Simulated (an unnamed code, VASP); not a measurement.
# SnGe: VASP beside the unnamed code, part 2 of 3

Aim: how closely do two programs agree when they are given the same cell, functional and k mesh? The cell is taken from a series of runs on this material, whose earlier steps may have relaxed, scaled, displaced or heated it; both programs get it as it stands.

VASP 6.6.1 and the unnamed code.

So far: The starting structure; the unnamed code: zone-centre phonons, PBEsol, pair 1.

## Step 3: VASP: zone-centre phonons, PBEsol, pair 1

Level of this step: PBEsol; plane waves and PAW (Ge_d, Sn_d) (VASP).

The same cell, functional, mesh and smearing now go to VASP, with its own data sets.

Lines of VASP's logs that name or quote its potential files are left out.

Input file INCAR:

```
SYSTEM = SnGe
PREC = Accurate
ENCUT = 500
EDIFF = 1E-08
NELM = 120
ISMEAR = 0
SIGMA = 0.01
LREAL = .FALSE.
ALGO = Normal
GGA = PS
NBANDS = 20
LORBIT = 11
LWAVE = .FALSE.
LCHARG = .FALSE.
ISIF = 2
IBRION = 8
LASPH = .TRUE.
GGA_COMPAT = .FALSE.
EFERMI = MIDGAP
NELMDL = -8
KPAR = 2
```

Input file POSCAR:

```
SnGe
1.0
    4.2995433708      0.0000000000      0.0000000000
   -2.1497716854      3.8352191972      0.0000000000
    0.0000000000      0.0000000000     25.3000000000
Ge Sn
1 1
Direct
    0.3347541834      0.6695083668      0.4095468083
    0.6652458166      0.3304916332      0.3809670257
```

Input file KPOINTS:

```
Automatic mesh
0
Gamma
9 9 1
0 0 0
```

The projector-augmented-wave data sets are Ge_d and Sn_d (PBE family, release 64).

On the command line:

```sh
$ mpirun -np 2 vasp_std
```

Numbers of over 12 decimals in the logs are rounded to 6 here.

Output:

```text
[banner, memory and clock lines left out]
running    2 mpi-ranks, on    1 nodes
 distrk:  each k-point on    1 cores,    2 groups
 distr:  one band on    1 cores,    1 groups

 POSCAR found type information on POSCAR GeSn
 POSCAR found :  2 types and       2 ions
|                                                                             |
|               ----> ADVICE to this user running VASP <----                  |
|                                                                             |
|     You enforced a specific xc type in the INCAR file but a different       |
|     [... a line on the potential file left out ...]
|     I HOPE YOU KNOW WHAT YOU ARE DOING!                                     |
|                                                                             |

 LDA part: xc-table for (Slater+PW92), standard interpolation
 POSCAR, INCAR and KPOINTS ok, starting setup
 FFT: planning ... GRIDC
 FFT: planning ... GRID_SOFT
 FFT: planning ... GRID
 WAVECAR not read
 entering main loop
       N       E                     dE             d eps       ncg     rms          rms(c)
DAV:   1     0.161564058014E+03    0.16156E+03   -0.13010E+04  1208   0.117E+03
DAV:   2     0.781349817892E+01   -0.15375E+03   -0.15140E+03  1200   0.260E+02
DAV:   3    -0.772112141653E+01   -0.15535E+02   -0.15502E+02  1408   0.106E+02
DAV:   4    -0.819758654633E+01   -0.47647E+00   -0.47606E+00  1200   0.229E+01
DAV:   5    -0.821893909228E+01   -0.21353E-01   -0.21351E-01  1364   0.416E+00
DAV:   6    -0.821976374532E+01   -0.82465E-03   -0.82465E-03  1468   0.634E-01
DAV:   7    -0.821979296797E+01   -0.29223E-04   -0.29223E-04  1440   0.108E-01
DAV:   8    -0.821979379253E+01   -0.82457E-06   -0.82455E-06  1476   0.192E-02    0.294E+00
DAV:   9    -0.806017239498E+01    0.15962E+00   -0.25634E-01  1212   0.384E+00    0.165E+00
DAV:  10    -0.800150493580E+01    0.58667E-01   -0.13578E-01  1240   0.323E+00    0.313E-01
DAV:  11    -0.799940780343E+01    0.20971E-02   -0.22523E-02  1176   0.158E+00    0.146E-01
DAV:  12    -0.799840348035E+01    0.10043E-02   -0.26474E-03  1204   0.403E-01    0.624E-02
DAV:  13    -0.799799023854E+01    0.41324E-03   -0.44285E-04  1368   0.129E-01    0.358E-02
DAV:  14    -0.799793865228E+01    0.51586E-04   -0.39196E-04  1168   0.951E-02    0.214E-02
[...]
DAV:  21    -0.799868408982E+01   -0.28840E-04   -0.95469E-07  1160   0.369E-03    0.424E-04
DAV:  22    -0.799869747979E+01   -0.13390E-04   -0.54381E-07   960   0.254E-03    0.208E-04
DAV:  23    -0.799869942395E+01   -0.19442E-05   -0.32266E-08  1068   0.102E-03    0.104E-04
DAV:  24    -0.799870092192E+01   -0.14980E-05   -0.37376E-08   936   0.499E-04    0.547E-05
DAV:  25    -0.799870103708E+01   -0.11516E-06   -0.57887E-10  1104   0.267E-04    0.207E-05
DAV:  26    -0.799870113342E+01   -0.96346E-07   -0.49039E-10   888   0.151E-04    0.763E-06
DAV:  27    -0.799870115885E+01   -0.25427E-07    0.52886E-10   988   0.947E-05    0.514E-06
DAV:  28    -0.799870116476E+01   -0.59053E-08    0.73430E-10   792   0.701E-05
   1 F= -.79987012E+01 E0= -.79987012E+01  d E =-.220397E-31
 Linear response reoptimize wavefunctions to high precision
DAV:   1    -0.799870116954E+01   -0.47830E-08    0.77267E-10   888   0.464E-05
DAV:   2    -0.799870116952E+01    0.16371E-10    0.82642E-10   812   0.280E-05
 Linear response DOF=           6
 Linear response progress:
  Degree of freedom:   1/  6
       N       E                     dE             d eps       ncg     rms          rms(c)
RMM:   1    -0.188291241859E+00   -0.18829E+00    0.72835E+00  2255   0.421E+01
RMM:   2    -0.195933260673E+00   -0.76420E-02   -0.15693E-02  3000   0.972E-01    0.672E-02
RMM:   3    -0.196083445647E+00   -0.15018E-03   -0.20696E-03  3250   0.357E-01    0.387E-02
RMM:   4    -0.196092005208E+00   -0.85596E-05   -0.29196E-04  3352   0.144E-01    0.777E-03
RMM:   5    -0.196118056250E+00   -0.26051E-04   -0.45754E-05  3396   0.574E-02    0.373E-03
RMM:   6    -0.196147102305E+00   -0.29046E-04   -0.76753E-06  3388   0.219E-02    0.748E-04
RMM:   7    -0.196147907637E+00   -0.80533E-06   -0.18994E-06  3357   0.991E-03    0.518E-04
RMM:   8    -0.196150383994E+00   -0.24764E-05   -0.52687E-07  3436   0.445E-03    0.131E-04
RMM:   9    -0.196149677659E+00    0.70633E-06   -0.16237E-07  3353   0.223E-03    0.136E-04
[...]
RMM:   1    -0.188615894621E+00   -0.18862E+00    0.71347E+00  1371   0.418E+01
RMM:   2    -0.196261785136E+00   -0.76459E-02   -0.15537E-02  1836   0.976E-01    0.670E-02
RMM:   3    -0.196425833880E+00   -0.16405E-03   -0.21054E-03  1997   0.362E-01    0.387E-02
RMM:   4    -0.196435777043E+00   -0.99432E-05   -0.27312E-04  2043   0.143E-01    0.783E-03
RMM:   5    -0.196462283627E+00   -0.26507E-04   -0.46063E-05  2081   0.577E-02    0.378E-03
RMM:   6    -0.196489924340E+00   -0.27641E-04   -0.76742E-06  2080   0.227E-02    0.867E-04
RMM:   7    -0.196492826347E+00   -0.29020E-05   -0.18020E-06  2030   0.103E-02    0.527E-04
RMM:   8    -0.196494351061E+00   -0.15247E-05   -0.48737E-07  2098   0.505E-03    0.192E-04
RMM:   9    -0.196495497373E+00   -0.11463E-05   -0.17890E-07  2096   0.254E-03    0.694E-05
RMM:  10    -0.196495977951E+00   -0.48058E-06   -0.52981E-08  2117   0.127E-03    0.551E-05
[...]
RMM:  19    -0.207712170943E+00   -0.63668E-09   -0.14251E-09  2071   0.276E-05    0.856E-07
 first order change of Fermi-energy   0.14031E+01
 force on displaced ion       1 direction 3 :  -0.000  -0.141  -3.207
 Linear response progress:
  Degree of freedom:   4/  6
       N       E                     dE             d eps       ncg     rms          rms(c)
RMM:   1    -0.213853835785E+00   -0.21385E+00    0.41873E-01  1927   0.873E+00
RMM:   2    -0.219413791887E+00   -0.55600E-02   -0.23705E-02  2885   0.134E+00    0.964E-02
RMM:   3    -0.219681223985E+00   -0.26743E-03   -0.43345E-03  3255   0.625E-01    0.347E-02
RMM:   4    -0.219694597782E+00   -0.13374E-04   -0.96650E-04  3507   0.313E-01    0.207E-02
RMM:   5    -0.219702885059E+00   -0.82873E-05   -0.27827E-04  3294   0.148E-01    0.852E-03
RMM:   6    -0.219719991880E+00   -0.17107E-04   -0.72934E-05  3568   0.814E-02    0.474E-03
RMM:   7    -0.219734734853E+00   -0.14743E-04   -0.20932E-05  3429   0.404E-02    0.232E-03
RMM:   8    -0.219740405657E+00   -0.56708E-05   -0.58786E-06  3603   0.205E-02    0.149E-03
RMM:   9    -0.219741706094E+00   -0.13004E-05   -0.17437E-06  3536   0.108E-02    0.158E-03
RMM:  10    -0.219740410116E+00    0.12960E-05   -0.43982E-07  3537   0.577E-03    0.219E-03
RMM:  11    -0.219744557465E+00   -0.41473E-05   -0.26150E-07  3292   0.313E-03    0.636E-04
RMM:  12    -0.219745345394E+00   -0.78793E-06   -0.11566E-07  3434   0.165E-03    0.538E-04
RMM:  13    -0.219747032809E+00   -0.16874E-05   -0.25716E-08  3307   0.897E-04    0.255E-04
RMM:  14    -0.219747669774E+00   -0.63696E-06   -0.49055E-08  3503   0.473E-04    0.144E-04
RMM:  15    -0.219748136224E+00   -0.46645E-06   -0.34280E-08  3477   0.263E-04    0.735E-05
RMM:  16    -0.219748619951E+00   -0.48373E-06   -0.22619E-08  3292   0.149E-04    0.149E-05
RMM:  17    -0.219748566789E+00    0.53162E-07   -0.10504E-08  3362   0.800E-05    0.631E-06
RMM:  18    -0.219748608103E+00   -0.41314E-07   -0.10663E-08  3415   0.495E-05    0.547E-06
RMM:  19    -0.219748602815E+00    0.52876E-08   -0.83651E-09  3199   0.330E-05    0.343E-06
 first order change of Fermi-energy   0.17519E-02
 force on displaced ion       2 direction 1 :  -8.465  -0.055  -0.001
 Linear response progress:
  Degree of freedom:   5/  6
       N       E                     dE             d eps       ncg     rms          rms(c)
RMM:   1    -0.214239922321E+00   -0.21424E+00    0.38741E-01  1152   0.860E+00
RMM:   2    -0.219872314200E+00   -0.56324E-02   -0.23967E-02  1804   0.132E+00    0.981E-02
RMM:   3    -0.220119272928E+00   -0.24696E-03   -0.44250E-03  2041   0.620E-01    0.351E-02
RMM:   4    -0.220139151886E+00   -0.19879E-04   -0.98559E-04  2104   0.312E-01    0.215E-02
RMM:   5    -0.220149296184E+00   -0.10144E-04   -0.27715E-04  2008   0.151E-01    0.851E-03
RMM:   6    -0.220166279428E+00   -0.16983E-04   -0.74810E-05  2167   0.824E-02    0.454E-03
RMM:   7    -0.220179132696E+00   -0.12853E-04   -0.22013E-05  2137   0.415E-02    0.272E-03
RMM:   8    -0.220187730180E+00   -0.85975E-05   -0.62954E-06  2064   0.216E-02    0.122E-03
RMM:   9    -0.220189112276E+00   -0.13821E-05   -0.20765E-06  2166   0.113E-02    0.117E-03
RMM:  10    -0.220191971880E+00   -0.28596E-05   -0.62254E-07  2059   0.608E-03    0.571E-04
RMM:  11    -0.220193892049E+00   -0.19202E-05   -0.31537E-07  2228   0.319E-03    0.265E-04
RMM:  12    -0.220195063484E+00   -0.11714E-05   -0.18076E-07  2065   0.170E-03    0.777E-05
RMM:  13    -0.220195747726E+00   -0.68424E-06   -0.16529E-07  2144   0.924E-04    0.105E-05
RMM:  14    -0.220195799489E+00   -0.51763E-07   -0.24574E-07  2083   0.502E-04    0.224E-05
RMM:  15    -0.220196207926E+00   -0.40844E-06   -0.14275E-07  2001   0.275E-04    0.525E-05
RMM:  16    -0.220195957908E+00    0.25002E-06   -0.79159E-08  2056   0.154E-04    0.139E-05
RMM:  17    -0.220196054848E+00   -0.96940E-07   -0.51756E-08  2059   0.932E-05    0.771E-06
RMM:  18    -0.220196133300E+00   -0.78452E-07   -0.32196E-08  2071   0.581E-05    0.680E-06
RMM:  19    -0.220196113259E+00    0.20041E-07   -0.21162E-08  1971   0.400E-05    0.164E-06
RMM:  20    -0.220196126597E+00   -0.13338E-07   -0.13850E-08  1886   0.307E-05    0.163E-06
RMM:  21    -0.220196117726E+00    0.88703E-08   -0.12741E-08  1867   0.256E-05    0.114E-06
 first order change of Fermi-energy  -0.16711E+00
 force on displaced ion       2 direction 2 :   0.000  -8.271  -0.108
 Linear response progress:
  Degree of freedom:   6/  6
       N       E                     dE             d eps       ncg     rms          rms(c)
RMM:   1    -0.228907839160E+00   -0.22891E+00    0.80498E-01  1133   0.105E+01
RMM:   2    -0.236282904316E+00   -0.73751E-02   -0.22180E-02  1902   0.999E-01    0.673E-02
RMM:   3    -0.236382626097E+00   -0.99722E-04   -0.24775E-03  2070   0.415E-01    0.260E-02
RMM:   4    -0.236311838777E+00    0.70787E-04   -0.50707E-04  1966   0.190E-01    0.165E-02
RMM:   5    -0.236306033065E+00    0.58057E-05   -0.10674E-04  2132   0.965E-02    0.110E-02
RMM:   6    -0.236294299333E+00    0.11734E-04   -0.29757E-05  1813   0.529E-02    0.243E-03
RMM:   7    -0.236294419852E+00   -0.12052E-06   -0.93237E-06  2214   0.246E-02    0.117E-03
RMM:   8    -0.236305328382E+00   -0.10909E-04   -0.18944E-06  2019   0.122E-02    0.756E-04
RMM:   9    -0.236313325772E+00   -0.79974E-05   -0.61954E-07  1807   0.621E-03    0.426E-04
RMM:  10    -0.236315759830E+00   -0.24341E-05   -0.31785E-07  1955   0.343E-03    0.261E-04
RMM:  11    -0.236318985786E+00   -0.32260E-05   -0.13573E-07  1880   0.182E-03    0.155E-04
RMM:  12    -0.236319602624E+00   -0.61684E-06   -0.10016E-07  1956   0.991E-04    0.744E-05
RMM:  13    -0.236319987344E+00   -0.38472E-06   -0.50378E-08  1882   0.557E-04    0.548E-05
RMM:  14    -0.236320490569E+00   -0.50322E-06   -0.26192E-08  2060   0.350E-04    0.299E-05
RMM:  15    -0.236320342231E+00    0.14834E-06   -0.30407E-09  2024   0.165E-04    0.209E-05
RMM:  16    -0.236320270675E+00    0.71556E-07   -0.37215E-09  1931   0.150E-04    0.101E-05
RMM:  17    -0.236320364593E+00   -0.93918E-07    0.81482E-10  2025   0.684E-05    0.612E-06
RMM:  18    -0.236320432405E+00   -0.67812E-07   -0.54709E-10  2002   0.656E-05    0.389E-06
RMM:  19    -0.236320413774E+00    0.18631E-07    0.18300E-10  1901   0.323E-05    0.165E-06
RMM:  20    -0.236320409324E+00    0.44498E-08   -0.26360E-10  2033   0.393E-05    0.680E-07
 first order change of Fermi-energy  -0.14041E+01
 force on displaced ion       2 direction 3 :  -0.000  -0.109  -3.230
 Linear response finished
```

Hardware: 2 MPI ranks of Intel Xeon 6975P-C (Granite Rapids), shared host.

OUTCAR, selected parts (step 3):

```text
ion  position               nearest neighbor table
   1  0.335  0.670  0.410-   2 2.61   2 2.61   2 2.64
   2  0.665  0.330  0.381-   1 2.61   1 2.61   1 2.64

  LATTYP: Found a base centered orthorhombic cell.
 ALAT       =     4.2995433708
 B/A-ratio  =     1.7840123317
 C/A-ratio  =     5.8843458056

 Subroutine GETGRP returns: Found  2 space group operations
 (whereof  2 operations were pure point group operations)

The static configuration has the point symmetry C_1h.

 Found     25 irreducible k-points:

   k-points           NKPTS =     25   k-points in BZ     NKDIM =     25   number of bands    NBANDS=     20

   dimension x,y,z NGX =    32 NGY =   32 NGZ =  192
   dimension x,y,z NGXF=    64 NGYF=   64 NGZF=  384

   ENCUT  =  500.0 eV  36.75 Ry    6.06 a.u.   7.84  8.02 46.13*2*pi/ulx,y,z

   NELECT =      28.0000    total number of electrons

 k-points in reciprocal lattice and weights: Automatic mesh
   0.00000000  0.00000000  0.00000000       0.012
   0.11111111 -0.00000000  0.00000000       0.049
   0.22222222 -0.00000000  0.00000000       0.049
   0.33333333 -0.00000000  0.00000000       0.049
   0.44444444 -0.00000000  0.00000000       0.049
   0.00000000  0.11111111  0.00000000       0.025
   0.11111111  0.11111111  0.00000000       0.049
   0.22222222  0.11111111  0.00000000       0.049
   0.33333333  0.11111111  0.00000000       0.049
[...]
0.00000000  0.44444444  0.00000000       0.025
   0.11111111  0.44444444  0.00000000       0.025

 average (electrostatic) potential at core
       1 -81.8274       2-109.7791

  Total       -0.4516658     -1.1959887     -0.0257073      0.0000000     -0.0015204      0.0000000
  in kB       -1.7345816     -4.5930865     -0.0987265      0.0000000     -0.0058389      0.0000000
  external PRESSURE =      -2.1421316 kB  Pullay stress =       0.0000000 kB

  energy-cutoff  :      500.00
  volume of cell :      417.19
      direct lattice vectors                 reciprocal lattice vectors
     4.299543371  0.000000000  0.000000000     0.232582838  0.130370645  0.000000000
    -2.149771685  3.835219197  0.000000000     0.000000000  0.260741290  0.000000000
     0.000000000  0.000000000 25.300000000     0.000000000  0.000000000  0.039525692

 POSITION                                       TOTAL-FORCE (eV/Angst)
 -----------------------------------------------------------------------------------
      0.00000      2.56771     10.36153         0.000000     -0.001131      0.000988
      2.14977      1.26751      9.63847        -0.000000      0.001131     -0.000988
 -----------------------------------------------------------------------------------
    total drift:                                0.000002     -0.000332     -0.001204

 Eigenvectors and eigenvalues of the dynamical matrix
 ----------------------------------------------------

   1 f  =    6.781764 THz    42.611080 2PiTHz  226.215299 cm-1    28.047110 meV
             X         Y         Z           dx          dy          dz
      0.000000  2.567711 10.361534     0.788096   -0.000000   -0.000000
      2.149772  1.267508  9.638466    -0.615553    0.000000    0.000000

   2 f  =    6.689457 THz    42.031095 2PiTHz  223.136252 cm-1    27.665357 meV
             X         Y         Z           dx          dy          dz
      0.000000  2.567711 10.361534     0.000000    0.786716    0.020506
      2.149772  1.267508  9.638466    -0.000000   -0.616796   -0.014864

   3 f  =    4.174574 THz    26.229620 2PiTHz  139.248789 cm-1    17.264642 meV
             X         Y         Z           dx          dy          dz
      0.000000  2.567711 10.361534     0.000000    0.018520   -0.786319
      2.149772  1.267508  9.638466     0.000000   -0.017397    0.617298

   4 f/i=    0.000125 THz     0.000788 2PiTHz    0.004184 cm-1     0.000519 meV
             X         Y         Z           dx          dy          dz
      0.000000  2.567711 10.361534     0.000000    0.381655    0.483616
      2.149772  1.267508  9.638466     0.000000    0.487973    0.618334

   5 f/i=    0.004303 THz     0.027039 2PiTHz    0.143548 cm-1     0.017798 meV
             X         Y         Z           dx          dy          dz
      0.000000  2.567711 10.361534     0.615553   -0.000000   -0.000000
      2.149772  1.267508  9.638466     0.788096   -0.000000   -0.000000

   6 f/i=    0.015891 THz     0.099844 2PiTHz    0.530057 cm-1     0.065719 meV
             X         Y         Z           dx          dy          dz
      0.000000  2.567711 10.361534     0.000000   -0.484846    0.383925
      2.149772  1.267508  9.638466     0.000000   -0.617367    0.486194

 ELASTIC MODULI CONTR FROM IONIC RELAXATION (kBar)
 Direction    XX          YY          ZZ          XY          YZ          ZX
 --------------------------------------------------------------------------------
 XX         -23.9561      7.9634     -6.5608      0.0000    -12.9064      0.0000
 YY           7.9634    -18.2289     -5.9604     -0.0000     10.4837     -0.0000
 ZZ          -6.5608     -5.9604     -6.0506     -0.0000     -0.2987     -0.0000
 XY           0.0000     -0.0000     -0.0000    -14.6730      0.0000    -16.1889
 YZ         -12.9064     10.4837     -0.2987      0.0000     -9.4151      0.0000
 ZX           0.0000     -0.0000     -0.0000    -16.1889      0.0000    -17.8615
 --------------------------------------------------------------------------------
```

## Step 4: Side by side

Known differences besides the potentials themselves: the unnamed code cuts the interaction across the vacuum, VASP repeats the sheet without a dipole correction; the cutoff is 420 eV in the unnamed code and 500 eV in VASP; the unnamed code makes its cores anew for this functional, VASP keeps those of its PBE data sets. Total energies have different zeros and are not compared.

Both answers:

```csv
quantity,unnamed code,VASP,difference
optical mode 1 (cm⁻¹),139.9,139.2,+0.48 %
optical mode 2 (cm⁻¹),223.2,223.1,+0.03 %
optical mode 3 (cm⁻¹),226.0,226.2,-0.10 %
```

Modes are paired by rising frequency, not by their patterns, so a pair may set unlike modes beside each other; they are those without the splitting of longitudinal modes. Where the cell holds vacuum, a pressure given here is an average over it and none of the material.

[end of part 2 of 3]

[Lines on the potential files, build, host, timing and source positions are cut from VASP's logs without a mark.]

[Logs are printed without paths, hosts, clocks, repeated set-up lines and the standing remarks that a program may print on its own settings, such as how far it seeks lower states.]

[Hosts, paths, dates, database ids (printed as entryN), source tags and the programs' standing remarks are cut or masked in the printed files.]

[VASP runs that did not converge can be left out without a line of their own.]
